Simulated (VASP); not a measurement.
Here is the system:

```
CELL_PARAMETERS angstrom
      0.00000     3.07070     3.07070
      3.07070     0.00000     3.07070
      3.07070     3.07070     0.00000
ATOMIC_POSITIONS crystal
  Mg 0.25000 0.25000 0.25000
  Mg 0.75000 0.75000 0.75000
  Si 0.00000 0.00000 0.00000
```

The numbers are results of PBE GGA with D3 dispersion (Becke-Johnson damping), VASP's PBE PAW potentials (set 64) (plane waves; VASP), not measurements. Numerical set-up: 520 eV cut-off, 6×6×6 Γ-centred mesh, Gaussian smearing of 0.050 eV, potentials Mg Si.

Task: Give the stress tensor in GPa (positive for a compressed cell).

Result: 
```
4.15  0.00  0.00
0.00  4.15  0.00
0.00  0.00  4.15
```
The pressure is its mean diagonal, 4.15 GPa.

The compound is Mg2Si in the antifluorite structure. This cell is one point of a volume scan, at 0.94 of the reference volume.
